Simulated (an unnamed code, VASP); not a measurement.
## HfS2: VASP beside the unnamed code

Wanted: the spread between two codes on one cell, functional and k mesh. The cell is taken from a series of runs on this material, whose earlier steps may have relaxed, scaled, displaced or heated it; both programs get it as it stands.

Calculated with the unnamed code; plane waves, with VASP 6.6.1 beside it; PBE.

### Step 1. Starting point

The cell holds 3 atoms: 1 Hf and 2 S. Cell: a = 3.652 Å, b = 3.652 Å, c = 29.504 Å, α = 90.0°, β = 90.0°, γ = 120.0°. Vacuum lies along c.

### Step 2. VASP: zone-centre phonons, PBE

Second derivatives magnify differences that forces hide, and they need a tight electronic threshold.

Lines of VASP's logs that name or quote its potential files are left out.

Contents of INCAR:

```
SYSTEM = HfS2
PREC = Accurate
ENCUT = 500
EDIFF = 1E-08
NELM = 120
ISMEAR = 0
SIGMA = 0.01
LREAL = .FALSE.
ALGO = Normal
GGA = PE
NBANDS = 17
LASPH = .TRUE.
LORBIT = 11
LWAVE = .FALSE.
LCHARG = .FALSE.
ISIF = 2
IBRION = 8
GGA_COMPAT = .FALSE.
EFERMI = MIDGAP
NELMDL = -8
KPAR = 2
```

Contents of POSCAR:

```
HfS2
1.0
    3.6519282786      0.0000000000      0.0000000000
   -1.8259641393      3.1626626621      0.0000000000
    0.0000000000      0.0000000000     29.5040000000
Hf S
1 2
Direct
    0.0000000000      0.0000000000      0.3389370933
    0.3333333333      0.6666666667      0.3879577897
    0.6666666667      0.3333333333      0.2899163969
```

Contents of KPOINTS:

```
Automatic mesh
0
Gamma
9 9 1
0 0 0
```

PAW data sets: Hf_pv and S (PBE family, release 64).

Launch:

```
$ mpirun -np 2 vasp_std
```

Numbers of over 12 decimals in the logs are rounded to 6 here.

Output:

```text
[banner, memory and clock lines left out]
running    2 mpi-ranks, on    1 nodes
 distrk:  each k-point on    1 cores,    2 groups
 distr:  one band on    1 cores,    1 groups

 POSCAR found type information on POSCAR HfS
 POSCAR found :  2 types and       3 ions
 LDA part: xc-table for (Slater+PW92), standard interpolation
 POSCAR, INCAR and KPOINTS ok, starting setup
 FFT: planning ... GRIDC
 FFT: planning ... GRID_SOFT
 FFT: planning ... GRID
 WAVECAR not read
 entering main loop
       N       E                     dE             d eps       ncg     rms          rms(c)
DAV:   1     0.106686119897E+03    0.10669E+03   -0.89411E+03   520   0.880E+02
DAV:   2    -0.100586478047E+02   -0.11674E+03   -0.11297E+03   550   0.163E+02
DAV:   3    -0.245979492650E+02   -0.14539E+02   -0.14492E+02   561   0.572E+01
DAV:   4    -0.248223976859E+02   -0.22445E+00   -0.22399E+00   592   0.891E+00
DAV:   5    -0.248282670687E+02   -0.58694E-02   -0.58668E-02   591   0.136E+00
DAV:   6    -0.248285341277E+02   -0.26706E-03   -0.26698E-03   592   0.291E-01
DAV:   7    -0.248285483880E+02   -0.14260E-04   -0.14252E-04   600   0.635E-02
DAV:   8    -0.248285491135E+02   -0.72555E-06   -0.72532E-06   608   0.142E-02    0.479E+01
DAV:   9    -0.230296979086E+02    0.17989E+01   -0.52003E+00   481   0.107E+01    0.361E+01
DAV:  10    -0.230766148893E+02   -0.46917E-01   -0.25353E+00   564   0.899E+00    0.888E+00
DAV:  11    -0.229237753599E+02    0.15284E+00   -0.66457E-01   512   0.450E+00    0.259E+00
DAV:  12    -0.229224844091E+02    0.12910E-02   -0.48257E-02   604   0.133E+00    0.785E-01
DAV:  13    -0.229221837332E+02    0.30068E-03   -0.48196E-03   535   0.360E-01    0.337E-01
DAV:  14    -0.229219125083E+02    0.27122E-03   -0.47786E-04   630   0.121E-01    0.154E-01
[...]
DAV:  23    -0.229223978102E+02   -0.54951E-05   -0.11850E-07   523   0.120E-03    0.123E-03
DAV:  24    -0.229224029832E+02   -0.51730E-05   -0.15179E-07   495   0.104E-03    0.605E-04
DAV:  25    -0.229224045404E+02   -0.15572E-05   -0.31473E-08   527   0.424E-04    0.652E-04
DAV:  26    -0.229224053071E+02   -0.76676E-06   -0.79247E-09   463   0.229E-04    0.251E-04
DAV:  27    -0.229224055362E+02   -0.22904E-06   -0.12450E-09   485   0.118E-04    0.113E-04
DAV:  28    -0.229224055855E+02   -0.49301E-07    0.12986E-10   479   0.437E-05    0.416E-05
DAV:  29    -0.229224056201E+02   -0.34594E-07    0.86490E-11   380   0.421E-05    0.586E-06
DAV:  30    -0.229224056222E+02   -0.21032E-08    0.27275E-10   388   0.135E-05
   1 F= -.22922406E+02 E0= -.22922406E+02  d E =0.000000E+00
 Linear response reoptimize wavefunctions to high precision
DAV:   1    -0.229224056257E+02   -0.34897E-08    0.25494E-10   410   0.123E-05
DAV:   2    -0.229224056257E+02   -0.50932E-10    0.27658E-10   316   0.327E-06
 Linear response DOF=           4
 Linear response progress:
  Degree of freedom:   1/  4
       N       E                     dE             d eps       ncg     rms          rms(c)
RMM:   1    -0.222437710619E+00   -0.22244E+00    0.36739E+00   953   0.119E+01
RMM:   2    -0.224672216643E+00   -0.22345E-02   -0.37732E-02  1323   0.128E+00    0.504E-01
RMM:   3    -0.224099357726E+00    0.57286E-03   -0.16917E-03  1718   0.209E-01    0.212E-01
RMM:   4    -0.223661659530E+00    0.43770E-03   -0.17276E-04  1811   0.780E-02    0.136E-01
RMM:   5    -0.223222006662E+00    0.43965E-03   -0.50484E-05  1666   0.500E-02    0.993E-03
RMM:   6    -0.223198163789E+00    0.23843E-04   -0.40153E-06  1856   0.117E-02    0.641E-03
RMM:   7    -0.223205390556E+00   -0.72268E-05   -0.12947E-06  1823   0.524E-03    0.534E-03
RMM:   8    -0.223199173347E+00    0.62172E-05   -0.10978E-07  1876   0.209E-03    0.201E-03
RMM:   9    -0.223198468273E+00    0.70507E-06   -0.14213E-08  1949   0.828E-04    0.691E-05
RMM:  10    -0.223198429862E+00    0.38411E-07    0.40371E-08  2059   0.314E-04    0.887E-05
RMM:  11    -0.223198516212E+00   -0.86350E-07   -0.49978E-08  1989   0.166E-04    0.544E-05
RMM:  12    -0.223198461562E+00    0.54649E-07    0.34693E-09  2007   0.103E-04    0.938E-06
RMM:  13    -0.223198438326E+00    0.23237E-07   -0.60397E-09  1969   0.705E-05    0.106E-05
RMM:  14    -0.223198419748E+00    0.18577E-07    0.10917E-08  2053   0.539E-05    0.332E-06
RMM:  15    -0.223198406390E+00    0.13359E-07    0.12500E-08  1985   0.460E-05    0.436E-06
RMM:  16    -0.223198404505E+00    0.18844E-08    0.14821E-09  1621   0.410E-05    0.193E-06
 first order change of Fermi-energy   0.65784E-03
 force on displaced ion       1 direction 1 :  -3.332   0.000   0.000
 Linear response progress:
  Degree of freedom:   2/  4
       N       E                     dE             d eps       ncg     rms          rms(c)
RMM:   1    -0.280398460038E+00   -0.28040E+00    0.36010E+00   465   0.117E+01
RMM:   2    -0.282768585621E+00   -0.23701E-02   -0.38276E-02   644   0.129E+00    0.418E-01
RMM:   3    -0.281433570908E+00    0.13350E-02   -0.24609E-03   809   0.249E-01    0.225E-01
RMM:   4    -0.280891574425E+00    0.54200E-03   -0.29118E-04   839   0.901E-02    0.156E-01
RMM:   5    -0.280366597452E+00    0.52498E-03   -0.23704E-04   819   0.854E-02    0.232E-02
RMM:   6    -0.280373171441E+00   -0.65740E-05   -0.21584E-05   869   0.224E-02    0.159E-02
RMM:   7    -0.280422078958E+00   -0.48908E-04   -0.69118E-06   810   0.138E-02    0.862E-03
RMM:   8    -0.280414630630E+00    0.74483E-05   -0.19462E-06   814   0.554E-03    0.425E-03
RMM:   9    -0.280415658910E+00   -0.10283E-05   -0.11574E-06   824   0.288E-03    0.109E-03
RMM:  10    -0.280416770472E+00   -0.11116E-05    0.92775E-07   883   0.112E-03    0.640E-04
RMM:  11    -0.280416522160E+00    0.24831E-06    0.11488E-06   825   0.949E-04    0.696E-04
RMM:  12    -0.280416201098E+00    0.32106E-06    0.75605E-08   823   0.782E-04    0.195E-04
RMM:  13    -0.280416521467E+00   -0.32037E-06   -0.33655E-08   826   0.560E-04    0.191E-04
RMM:  14    -0.280416610389E+00   -0.88922E-07   -0.50233E-08   904   0.177E-04    0.130E-04
RMM:  15    -0.280416601812E+00    0.85777E-08    0.69827E-08   842   0.237E-04    0.371E-05
 first order change of Fermi-energy   0.79936E-03
 force on displaced ion       1 direction 3 :  -0.000  -0.000 -16.949
 Linear response progress:
  Degree of freedom:   3/  4
       N       E                     dE             d eps       ncg     rms          rms(c)
RMM:   1    -0.102958127104E+00   -0.10296E+00    0.22430E-02  3487   0.191E+00
RMM:   2    -0.103241335263E+00   -0.28321E-03   -0.30444E-03  2370   0.334E-01    0.457E-01
RMM:   3    -0.103623867473E+00   -0.38253E-03   -0.45693E-04  2439   0.108E-01    0.273E-01
RMM:   4    -0.104345313926E+00   -0.72145E-03   -0.38820E-04  2393   0.964E-02    0.258E-02
RMM:   5    -0.104166216235E+00    0.17910E-03   -0.29000E-05  2490   0.269E-02    0.155E-02
RMM:   6    -0.104145363055E+00    0.20853E-04   -0.30887E-06  2570   0.872E-03    0.731E-03
RMM:   7    -0.104187829837E+00   -0.42467E-04   -0.13793E-06  2393   0.527E-03    0.264E-03
RMM:   8    -0.104180205057E+00    0.76248E-05   -0.31544E-08  2549   0.128E-03    0.186E-03
RMM:   9    -0.104179134394E+00    0.10707E-05    0.54406E-08  2624   0.371E-04    0.150E-03
RMM:  10    -0.104173867801E+00    0.52666E-05   -0.20221E-08  2264   0.932E-04    0.925E-04
RMM:  11    -0.104173186816E+00    0.68099E-06   -0.30202E-07  2581   0.255E-04    0.248E-04
RMM:  12    -0.104173375739E+00   -0.18892E-06   -0.45480E-08  2693   0.809E-05    0.158E-04
RMM:  13    -0.104173733565E+00   -0.35783E-06    0.63058E-08  2424   0.707E-05    0.108E-05
RMM:  14    -0.104173803450E+00   -0.69885E-07    0.18462E-07  2665   0.449E-05    0.162E-05
RMM:  15    -0.104173777046E+00    0.26404E-07    0.16054E-07  2735   0.325E-05    0.118E-06
RMM:  16    -0.104173783811E+00   -0.67649E-08    0.10079E-07  2359   0.288E-05    0.218E-06
RMM:  17    -0.104173782274E+00    0.15373E-08    0.10392E-07  1828   0.283E-05    0.134E-06
RMM:  18    -0.104173778900E+00    0.33735E-08    0.96247E-08  1824   0.283E-05    0.142E-07
 first order change of Fermi-energy   0.10037E+00
 force on displaced ion       2 direction 1 :  -4.497   0.001   0.002
 Linear response progress:
  Degree of freedom:   4/  4
       N       E                     dE             d eps       ncg     rms          rms(c)
RMM:   1    -0.144304980341E+00   -0.14430E+00    0.14988E-02   998   0.188E+00
RMM:   2    -0.142513665812E+00    0.17913E-02   -0.31829E-03   685   0.338E-01    0.549E-01
RMM:   3    -0.142527038332E+00   -0.13373E-04   -0.53535E-04   712   0.104E-01    0.299E-01
RMM:   4    -0.142689179518E+00   -0.16214E-03   -0.16173E-04   728   0.529E-02    0.517E-02
RMM:   5    -0.142650270234E+00    0.38909E-04   -0.91778E-06   750   0.152E-02    0.157E-02
RMM:   6    -0.142588286516E+00    0.61984E-04   -0.42480E-06   672   0.809E-03    0.343E-03
RMM:   7    -0.142602461826E+00   -0.14175E-04   -0.33075E-07   696   0.261E-03    0.257E-03
RMM:   8    -0.142607848558E+00   -0.53867E-05   -0.26199E-07   735   0.187E-03    0.845E-04
RMM:   9    -0.142602472075E+00    0.53765E-05    0.66304E-08   704   0.781E-04    0.833E-04
RMM:  10    -0.142599963861E+00    0.25082E-05   -0.12292E-07   763   0.790E-04    0.325E-04
RMM:  11    -0.142600740503E+00   -0.77664E-06   -0.12779E-08   734   0.187E-04    0.188E-04
RMM:  12    -0.142600106165E+00    0.63434E-06   -0.12414E-07   783   0.426E-04    0.247E-04
RMM:  13    -0.142599675756E+00    0.43041E-06    0.40907E-07   768   0.162E-04    0.151E-04
RMM:  14    -0.142599528745E+00    0.14701E-06    0.25832E-07   797   0.125E-04    0.495E-05
[...]
RMM:  19    -0.142599451806E+00    0.12268E-07    0.14843E-07   763   0.466E-05    0.419E-06
RMM:  20    -0.142599464882E+00   -0.13077E-07    0.14026E-07   765   0.423E-05    0.208E-06
RMM:  21    -0.142599465423E+00   -0.54062E-09    0.13009E-07   734   0.400E-05    0.655E-07
RMM:  22    -0.142599464524E+00    0.89861E-09    0.12321E-07   704   0.383E-05    0.556E-07
RMM:  23    -0.142599464440E+00    0.84364E-10    0.11619E-07   742   0.386E-05    0.302E-07
RMM:  24    -0.142599464416E+00    0.23863E-10    0.12313E-07   610   0.375E-05    0.338E-07
RMM:  25    -0.142599464348E+00    0.68172E-10    0.11376E-07   587   0.375E-05    0.243E-07
RMM:  26    -0.142599464797E+00   -0.44910E-09    0.11282E-07   588   0.375E-05    0.418E-08
 first order change of Fermi-energy  -0.36600E+00
 force on displaced ion       2 direction 3 :  -0.000  -0.000 -10.062
 Linear response finished
```

Parts of OUTCAR (step 2):

```text
ion  position               nearest neighbor table
   1  0.000  0.000  0.339-   3 2.56   2 2.56   3 2.56   2 2.56   3 2.56   2 2.56
   2  0.333  0.667  0.388-   1 2.56   1 2.56   1 2.56
   3  0.667  0.333  0.290-   1 2.56   1 2.56   1 2.56

  LATTYP: Found a hexagonal cell.
 ALAT       =     3.6519282786
 C/A-ratio  =     8.0790195615

 Subroutine GETGRP returns: Found 12 space group operations
 (whereof  6 operations were pure point group operations)

The static configuration has the point symmetry C_3v.
 The point group associated with its full space group is D_3d.

 Found     12 irreducible k-points:

   k-points           NKPTS =     12   k-points in BZ     NKDIM =     12   number of bands    NBANDS=     17

   dimension x,y,z NGX =    28 NGY =   28 NGZ =  216
   dimension x,y,z NGXF=    56 NGYF=   56 NGZF=  432

   ENCUT  =  500.0 eV  36.75 Ry    6.06 a.u.   6.66  6.66 53.79*2*pi/ulx,y,z

   NELECT =      22.0000    total number of electrons

 k-points in reciprocal lattice and weights: Automatic mesh
   0.00000000  0.00000000  0.00000000       0.012
   0.11111111 -0.00000000  0.00000000       0.074
   0.22222222 -0.00000000  0.00000000       0.074
   0.33333333  0.00000000  0.00000000       0.074
   0.44444444 -0.00000000  0.00000000       0.074
   0.11111111  0.11111111  0.00000000       0.074
   0.22222222  0.11111111  0.00000000       0.148
   0.33333333  0.11111111  0.00000000       0.148
   0.44444444  0.11111111  0.00000000       0.074
   0.22222222  0.22222222  0.00000000       0.074
   0.33333333  0.22222222  0.00000000       0.148
   0.33333333  0.33333333  0.00000000       0.025

 average (electrostatic) potential at core
       1 -47.0234       2 -94.8421       3 -94.8421

  Total       -0.2687698     -0.2687698     -0.2142933     -0.0000000      0.0000000      0.0000000
  in kB       -1.2636741     -1.2636741     -1.0075422     -0.0000000      0.0000000      0.0000000
  external PRESSURE =      -1.1782968 kB  Pullay stress =       0.0000000 kB

  energy-cutoff  :      500.00
  volume of cell :      340.77
      direct lattice vectors                 reciprocal lattice vectors
     3.651928279  0.000000000  0.000000000     0.273827941  0.158094635  0.000000000
    -1.825964139  3.162662662  0.000000000     0.000000000  0.316189271  0.000000000
     0.000000000  0.000000000 29.504000000     0.000000000  0.000000000  0.033893709

 POSITION                                       TOTAL-FORCE (eV/Angst)
 -----------------------------------------------------------------------------------
      0.00000      0.00000     10.00000        -0.000000      0.000000      0.000000
     -0.00000      2.10844     11.44631         0.000000     -0.000000     -0.066554
      1.82596      1.05422      8.55369        -0.000000      0.000000      0.066554
 -----------------------------------------------------------------------------------
    total drift:                               -0.000000      0.000000      0.000014

 Eigenvectors and eigenvalues of the dynamical matrix
 ----------------------------------------------------

   1 f  =    9.420273 THz    59.189321 2PiTHz  314.226482 cm-1    38.959101 meV
             X         Y         Z           dx          dy          dz
      0.000000  0.000000 10.000000     0.000000   -0.000000    0.000000
     -0.000000  2.108442 11.446307     0.000000   -0.000000   -0.707107
      1.825964  1.054221  8.553693    -0.000000    0.000000    0.707107

   2 f  =    9.372600 THz    58.889785 2PiTHz  312.636295 cm-1    38.761943 meV
             X         Y         Z           dx          dy          dz
      0.000000  0.000000 10.000000     0.000000   -0.000000    0.513993
     -0.000000  2.108442 11.446307     0.000000   -0.000000   -0.606552
      1.825964  1.054221  8.553693    -0.000000    0.000000   -0.606552

   3 f  =    7.473452 THz    46.957084 2PiTHz  249.287524 cm-1    30.907700 meV
             X         Y         Z           dx          dy          dz
      0.000000  0.000000 10.000000    -0.000000   -0.000000    0.000000
     -0.000000  2.108442 11.446307    -0.000008    0.707107   -0.000000
      1.825964  1.054221  8.553693     0.000008   -0.707107    0.000000

   4 f  =    7.473452 THz    46.957084 2PiTHz  249.287524 cm-1    30.907700 meV
             X         Y         Z           dx          dy          dz
      0.000000  0.000000 10.000000     0.000000    0.000000    0.000000
     -0.000000  2.108442 11.446307    -0.707107   -0.000008   -0.000000
      1.825964  1.054221  8.553693     0.707107    0.000008   -0.000000

   5 f  =    4.154921 THz    26.106136 2PiTHz  138.593233 cm-1    17.183363 meV
             X         Y         Z           dx          dy          dz
      0.000000  0.000000 10.000000    -0.000008    0.514090    0.000000
     -0.000000  2.108442 11.446307     0.000009   -0.606511    0.000000
      1.825964  1.054221  8.553693     0.000009   -0.606511    0.000000

   6 f  =    4.154921 THz    26.106136 2PiTHz  138.593233 cm-1    17.183363 meV
             X         Y         Z           dx          dy          dz
      0.000000  0.000000 10.000000    -0.514090   -0.000008    0.000000
     -0.000000  2.108442 11.446307     0.606511    0.000009   -0.000000
      1.825964  1.054221  8.553693     0.606511    0.000009   -0.000000

   7 f/i=    0.000192 THz     0.001205 2PiTHz    0.006399 cm-1     0.000793 meV
             X         Y         Z           dx          dy          dz
      0.000000  0.000000 10.000000    -0.176341   -0.839414    0.000000
     -0.000000  2.108442 11.446307    -0.074735   -0.355751    0.000000
      1.825964  1.054221  8.553693    -0.074735   -0.355751    0.000000

   8 f/i=    0.000192 THz     0.001205 2PiTHz    0.006399 cm-1     0.000793 meV
             X         Y         Z           dx          dy          dz
      0.000000  0.000000 10.000000    -0.839414    0.176341   -0.000000
     -0.000000  2.108442 11.446307    -0.355751    0.074735   -0.000000
      1.825964  1.054221  8.553693    -0.355751    0.074735   -0.000000

   9 f/i=    0.001485 THz     0.009331 2PiTHz    0.049538 cm-1     0.006142 meV
             X         Y         Z           dx          dy          dz
      0.000000  0.000000 10.000000    -0.000000   -0.000000   -0.857794
     -0.000000  2.108442 11.446307    -0.000000   -0.000000   -0.363448
      1.825964  1.054221  8.553693    -0.000000   -0.000000   -0.363448

 ELASTIC MODULI CONTR FROM IONIC RELAXATION (kBar)
 Direction    XX          YY          ZZ          XY          YZ          ZX
 --------------------------------------------------------------------------------
 XX         -87.7257    -61.3481   -130.9899      0.0000     44.8468     -0.0000
 YY         -61.3481    -87.7257   -130.9899     -0.0000    -44.8468      0.0000
 ZZ        -130.9899   -130.9899   -230.1992     -0.0000      0.0000      0.0000
 XY           0.0000     -0.0000     -0.0000    -13.1888     -0.0000     40.9864
 YZ          44.8468    -44.8468      0.0000     -0.0000   -152.4956      0.0000
 ZX          -0.0000      0.0000      0.0000     40.9864      0.0000   -127.3720
 --------------------------------------------------------------------------------
```

(Continued in part 2 of 2.)

[Lines on the potential files, build, host, timing and source positions are cut from VASP's logs without a mark.]

[Logs are printed without paths, hosts, clocks, repeated set-up lines and the standing remarks that a program may print on its own settings, such as how far it seeks lower states.]

[Hosts, paths, dates, database ids (printed as entryN), source tags and the programs' standing remarks are cut or masked in the printed files.]

[VASP runs that did not converge can be left out without a line of their own.]
